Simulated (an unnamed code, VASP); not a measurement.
# Al (Al(100)): VASP beside the unnamed code, part 2 of 2

Aim: how closely do two programs agree when they are given the same cell, functional and k mesh?

VASP 6.6.1 and the unnamed code.

So far: The structure; the unnamed code: single point, PBEsol.

## (3) VASP: single point, PBEsol

Level of this step: PBEsol; plane waves and PAW (Al) (VASP).

The same cell, functional, mesh and smearing now go to VASP, with its own data sets and cutoff.

Lines of VASP's logs that name or quote its potential files are left out.

Input file INCAR:

```
SYSTEM = Al
PREC = Normal
ENCUT = 440
EDIFF = 1E-06
NELM = 120
ISMEAR = 1
SIGMA = 0.15
LREAL = Auto
ALGO = Fast
GGA = PS
NBANDS = 40
LORBIT = 11
LWAVE = .FALSE.
LCHARG = .FALSE.
KPAR = 2
NCORE = 2
IDIPOL = 3
LDIPOL = .TRUE.
DIPOL = 0.5 0.5 0.499
LVHAR = .TRUE.
LVACPOTAV = .TRUE.
NEDOS = 1500
```

Input file POSCAR:

```
Al
1.0
    5.6788409876      0.0000000000      0.0000000000
    0.0000000000      5.6788409876      0.0000000000
    0.0000000000      0.0000000000     21.0233204574
Al
16
Selective dynamics
Direct
    0.2500000000      0.2500000000      0.3567466900  F F F
    0.7500000000      0.2500000000      0.3567466900  F F F
    0.2500000000      0.7500000000      0.3567466900  F F F
    0.7500000000      0.7500000000      0.3567466900  F F F
    0.0000000000      0.0000000000      0.4522489000  F F F
    0.5000000000      0.0000000000      0.4522489000  F F F
    0.0000000000      0.5000000000      0.4522489000  F F F
    0.5000000000      0.5000000000      0.4522489000  F F F
    0.2500000000      0.2500000000      0.5438140168  T T T
    0.7500000000      0.2500000000      0.5438140168  T T T
    0.2500000000      0.7500000000      0.5438140168  T T T
    0.7500000000      0.7500000000      0.5438140168  T T T
    0.0000000000      0.0000000000      0.6413773802  T T T
    0.5000000000      0.0000000000      0.6413773802  T T T
    0.0000000000      0.5000000000      0.6413773802  T T T
    0.5000000000      0.5000000000      0.6413773802  T T T
```

Input file KPOINTS:

```
Automatic mesh
0
Gamma
4 4 1
0 0 0
```

Potentials, in the order of the species: Al (PBE family, release 64).

Run with:

```bash
$ mpirun -np 4 vasp_std
```

Numbers of over 12 decimals in the logs are rounded to 6 here.

Log:

```text
[banner, memory and clock lines left out]
running    4 mpi-ranks, on    1 nodes
 distrk:  each k-point on    2 cores,    2 groups
 distr:  one band on    2 cores,    1 groups

 POSCAR found type information on POSCAR Al
 POSCAR found :  1 types and      16 ions
|                                                                             |
|               ----> ADVICE to this user running VASP <----                  |
|                                                                             |
|     You enforced a specific xc type in the INCAR file but a different       |
|     [... a line on the potential file left out ...]
|     I HOPE YOU KNOW WHAT YOU ARE DOING!                                     |
|                                                                             |

 LDA part: xc-table for (Slater+PW92), standard interpolation
 POSCAR, INCAR and KPOINTS ok, starting setup
 FFT: planning ... GRIDC
 FFT: planning ... GRID_SOFT
 FFT: planning ... GRID
 WAVECAR not read
 entering main loop
       N       E                     dE             d eps       ncg     rms          rms(c)
DAV:   1     0.126696142246E+03    0.12670E+03   -0.13307E+04   480   0.755E+02
DAV:   2    -0.537590212847E+02   -0.18046E+03   -0.16858E+03   648   0.140E+02
DAV:   3    -0.634966877423E+02   -0.97377E+01   -0.93887E+01   616   0.314E+01
DAV:   4    -0.639088210475E+02   -0.41213E+00   -0.41103E+00   760   0.744E+00
DAV:   5    -0.639187331138E+02   -0.99121E-02   -0.99107E-02   768   0.110E+00    0.622E+00
RMM:   6    -0.613538220772E+02    0.25649E+01   -0.48132E+00   505   0.234E+00    0.334E+00
RMM:   7    -0.611458097082E+02    0.20801E+00   -0.84852E-01   547   0.192E+00    0.167E+00
RMM:   8    -0.612527293563E+02   -0.10692E+00   -0.29911E-01   627   0.110E+00    0.147E+00
RMM:   9    -0.609544856692E+02    0.29824E+00   -0.16167E-01   607   0.848E-01    0.393E-01
RMM:  10    -0.609579837305E+02   -0.34981E-02   -0.55464E-02   599   0.534E-01    0.183E-01
RMM:  11    -0.609607201812E+02   -0.27365E-02   -0.91874E-03   618   0.281E-01    0.914E-02
RMM:  12    -0.609635537234E+02   -0.28335E-02   -0.38454E-03   585   0.182E-01    0.367E-02
RMM:  13    -0.609646358744E+02   -0.10822E-02   -0.18596E-03   647   0.113E-01    0.332E-02
RMM:  14    -0.609653134999E+02   -0.67763E-03   -0.47301E-04   587   0.629E-02    0.174E-02
RMM:  15    -0.609658881324E+02   -0.57463E-03   -0.17503E-04   589   0.428E-02    0.110E-02
RMM:  16    -0.609660577940E+02   -0.16966E-03   -0.51730E-05   629   0.246E-02    0.817E-03
RMM:  17    -0.609661847892E+02   -0.12700E-03   -0.61114E-05   536   0.160E-02    0.560E-03
RMM:  18    -0.609663954016E+02   -0.21061E-03   -0.13916E-05   514   0.105E-02    0.220E-03
RMM:  19    -0.609666155888E+02   -0.22019E-03   -0.45637E-05   544   0.104E-02    0.996E-04
RMM:  20    -0.609666145380E+02    0.10508E-05   -0.10912E-06   355   0.445E-03    0.139E-03
RMM:  21    -0.609666166932E+02   -0.21552E-05   -0.37371E-07   306   0.303E-03    0.161E-03
RMM:  22    -0.609666218541E+02   -0.51609E-05   -0.46977E-07   319   0.252E-03    0.242E-04
RMM:  23    -0.609666234313E+02   -0.15771E-05   -0.19166E-07   267   0.186E-03    0.161E-04
RMM:  24    -0.609666235924E+02   -0.16110E-06   -0.56340E-08   163   0.146E-03
|                                                                             |
|           W    W    AA    RRRRR   N    N  II  N    N   GGGG   !!!           |
|           W    W   A  A   R    R  NN   N  II  NN   N  G    G  !!!           |
|           W    W  A    A  R    R  N N  N  II  N N  N  G       !!!           |
|           W WW W  AAAAAA  RRRRR   N  N N  II  N  N N  G  GGG   !            |
|           WW  WW  A    A  R   R   N   NN  II  N   NN  G    G                |
|           W    W  A    A  R    R  N    N  II  N    N   GGGG   !!!           |
|                                                                             |
|     Did not find any points to average over, which means that no vacuum     |
|     field-free region was found. Please increase the size of  your cell     |
|     in the dimension of the dipole correction to obtain accurate            |
|     workfunction values.                                                    |
|                                                                             |

   1 F= -.60966624E+02 E0= -.60962670E+02  d E =-.118606E-01
```

Parts of OUTCAR (step 3):

```text
ion  position               nearest neighbor table
   1  0.250  0.250  0.357-   2 2.84   3 2.84   3 2.84   2 2.84   7 2.84   8 2.84   5 2.84   6 2.84

  LATTYP: Found a simple tetragonal cell.
 ALAT       =     5.6788409876
 C/A-ratio  =     3.7020442205

 Subroutine GETGRP returns: Found  8 space group operations
 (whereof  8 operations were pure point group operations)

The static configuration has the point symmetry C_4v.

 Found      6 irreducible k-points:

   k-points           NKPTS =      6   k-points in BZ     NKDIM =      6   number of bands    NBANDS=     40

   dimension x,y,z NGX =    30 NGY =   30 NGZ =  108
   dimension x,y,z NGXF=    60 NGYF=   60 NGZF=  216

   ENCUT  =  440.0 eV  32.34 Ry    5.69 a.u.   9.71  9.71 35.96*2*pi/ulx,y,z

   NELECT =      48.0000    total number of electrons

 k-points in reciprocal lattice and weights: Automatic mesh
   0.00000000  0.00000000  0.00000000       0.062
   0.25000000  0.00000000  0.00000000       0.250
   0.50000000  0.00000000  0.00000000       0.125
   0.25000000  0.25000000  0.00000000       0.250
   0.50000000  0.25000000  0.00000000       0.250
   0.50000000  0.50000000  0.00000000       0.062

 dipolmoment           0.000000      0.000000     -0.002162 electrons x Angstroem

 average (electrostatic) potential at core
       1 -79.7585       2 -79.7585       3 -79.7585       4 -79.7585       5 -79.6112
       6 -79.6112       7 -79.6112       8 -79.6112       9 -79.6319      10 -79.6319
      11 -79.6319      12 -79.6319      13 -79.7742      14 -79.7742      15 -79.7742
      16 -79.7742

 E-fermi :   0.5830

 k-point     1 :       0.0000    0.0000    0.0000
  band No.  band energies     occupation
    ...
     23      -0.6224      2.00000
     24       0.6110      0.69032
     25       0.6110      0.69032
     26       0.6241      0.55504
     27       0.6241      0.55504
     28       0.8793     -0.01730
     29       0.9151     -0.00755
     30       1.3318     -0.00000
     31       1.3318     -0.00000
     32       2.0503     -0.00000
    ...

 k-point     2 :       0.2500    0.0000    0.0000
  band No.  band energies     occupation
    ...
     20      -1.3048      2.00000
     21      -1.1794      2.00000
     22       0.1041      2.00006
     23       0.1162      2.00010
     24       0.2366      2.00520
     25       0.8751     -0.01890
     26       0.8883     -0.01424
     27       0.9158     -0.00740
     28       1.1910     -0.00000
     29       1.2195     -0.00000
    ...

 k-point     3 :       0.5000    0.0000    0.0000
  band No.  band energies     occupation
    ...
     20      -1.1697      2.00000
     21      -0.3944      2.00000
     22      -0.3944      2.00000
     23      -0.3512      2.00000
     24      -0.3512      2.00000
     25       1.0916     -0.00002
     26       1.0916     -0.00002
     27       1.6508     -0.00000
     28       1.6508     -0.00000
     29       1.6644     -0.00000
    ...

  Total       -4.9186483     -4.9186483      0.8435047      0.0000000      0.0000000      0.0000000
  in kB      -11.6234655    -11.6234655      1.9933216      0.0000000      0.0000000      0.0000000
  external PRESSURE =      -7.0845364 kB  Pullay stress =       0.0000000 kB

  energy-cutoff  :      440.00
  volume of cell :      677.99
      direct lattice vectors                 reciprocal lattice vectors
     5.678840988  0.000000000  0.000000000     0.176092270  0.000000000  0.000000000
     0.000000000  5.678840988  0.000000000     0.000000000  0.176092270  0.000000000
     0.000000000  0.000000000 21.023320457     0.000000000  0.000000000  0.047566225

 POSITION                                       TOTAL-FORCE (eV/Angst)
 -----------------------------------------------------------------------------------
      1.41971      1.41971      7.50000        -0.000000     -0.000000     -0.091891
      4.25913      1.41971      7.50000        -0.000000      0.000000     -0.091891
      1.41971      4.25913      7.50000         0.000000      0.000000     -0.091891
      4.25913      4.25913      7.50000        -0.000000     -0.000000     -0.091891
      0.00000      0.00000      9.50777        -0.000000      0.000000      0.094901
      2.83942      0.00000      9.50777        -0.000000     -0.000000      0.094901
      0.00000      2.83942      9.50777        -0.000000     -0.000000      0.094901
      2.83942      2.83942      9.50777        -0.000000     -0.000000      0.094901
      1.41971      1.41971     11.43278        -0.000000     -0.000000     -0.011478
      4.25913      1.41971     11.43278         0.000000      0.000000     -0.011478
      1.41971      4.25913     11.43278        -0.000000      0.000000     -0.011478
      4.25913      4.25913     11.43278         0.000000     -0.000000     -0.011478
      0.00000      0.00000     13.48388         0.000000     -0.000000      0.008467
      2.83942      0.00000     13.48388         0.000000     -0.000000      0.008467
      0.00000      2.83942     13.48388        -0.000000      0.000000      0.008467
      2.83942      2.83942     13.48388        -0.000000     -0.000000      0.008467
 -----------------------------------------------------------------------------------
    total drift:                               -0.000000     -0.000000     -0.084233

  FREE ENERGIE OF THE ION-ELECTRON SYSTEM (eV)
  ---------------------------------------------------
  free  energy   TOTEN  =       -60.9666235924 eV

  energy  without entropy=      -60.9547630004  energy(sigma->0) =      -60.96267006

 vacuum level on the upper side and lower side of the slab         4.789         4.801

 total charge
# of ion       s       p       d       tot
------------------------------------------
    1        0.467   0.301   0.000   0.768
    2        0.467   0.301   0.000   0.768
    3        0.467   0.301   0.000   0.768
    4        0.467   0.301   0.000   0.768
    5        0.425   0.356   0.000   0.782
    6        0.425   0.356   0.000   0.782
    7        0.425   0.356   0.000   0.782
    8        0.425   0.356   0.000   0.782
    9        0.426   0.353   0.000   0.778
   10        0.426   0.353   0.000   0.778
   11        0.426   0.353   0.000   0.778
   12        0.426   0.353   0.000   0.778
   13        0.468   0.297   0.000   0.765
   14        0.468   0.297   0.000   0.765
   15        0.468   0.297   0.000   0.765
   16        0.468   0.297   0.000   0.765
--------------------------------------------------
tot          7.142   5.231   0.000  12.373

[... 3 further parts left out ...]
```

## (4) Comparison

Known differences besides the potentials themselves: the cutoff is 420 eV in the unnamed code and 440 eV in VASP (PREC = Normal, projectors in real space); the unnamed code makes its cores anew for this functional, VASP keeps those of its PBE data sets; VASP leaves aspherical gradient terms in its spheres out (LASPH is not set), the unnamed code keeps them. Total energies have different zeros and are not compared.

Compared:

| quantity | unnamed code | VASP | difference |
| --- | --- | --- | --- |
| work function, lower of the two faces (eV) | 4.20 | 4.21 | 0.00 |
| work function, higher of the two faces (eV) | 4.22 | 4.22 | 0.00 |

Forces on 10 of the 16 atoms, those with the largest forces and the largest differences (eV/Å; atoms numbered as in POSCAR):

| atom | unnamed code x, y, z | VASP x, y, z |
| --- | --- | --- |
| Al1 | 0.000, 0.000, -0.092 | 0.000, 0.000, -0.092 |
| Al2 | 0.000, 0.000, -0.092 | 0.000, 0.000, -0.092 |
| Al3 | 0.000, 0.000, -0.092 | 0.000, 0.000, -0.092 |
| Al5 | 0.000, 0.000, 0.081 | 0.000, 0.000, 0.095 |
| Al6 | 0.000, 0.000, 0.081 | 0.000, 0.000, 0.095 |
| Al7 | 0.000, 0.000, 0.081 | 0.000, 0.000, 0.095 |
| Al8 | 0.000, 0.000, 0.081 | 0.000, 0.000, 0.095 |
| Al9 | 0.000, 0.000, 0.006 | 0.000, 0.000, -0.011 |
| Al10 | 0.000, 0.000, 0.006 | 0.000, 0.000, -0.011 |
| Al11 | 0.000, 0.000, 0.006 | 0.000, 0.000, -0.011 |

The forces differ by 6.4 meV/Å r.m.s., which is 16.7 % of the r.m.s. force of 0.04 eV/Å (both taken over all components, held atoms included). VASP's log warns that it found no field-free region in the vacuum, so its work functions are uncertain.

## (5) Outcome

```yaml
r_m_s_force_difference_single_point_pbesol: 6.4 meV/Å
```

**Reading.** The r.m.s. force difference is 6.4 meV/Å (single point, PBEsol), within the 12 meV/Å picked in this series as the mark of a large difference. How closely two codes agree says nothing of how well the functional describes the real material.

[Lines on the potential files, build, host, timing and source positions are cut from VASP's logs without a mark.]

[Logs are printed without paths, hosts, clocks, repeated set-up lines and the standing remarks that a program may print on its own settings, such as how far it seeks lower states.]

[Hosts, paths, dates, database ids (printed as entryN), source tags and the programs' standing remarks are cut or masked in the printed files.]
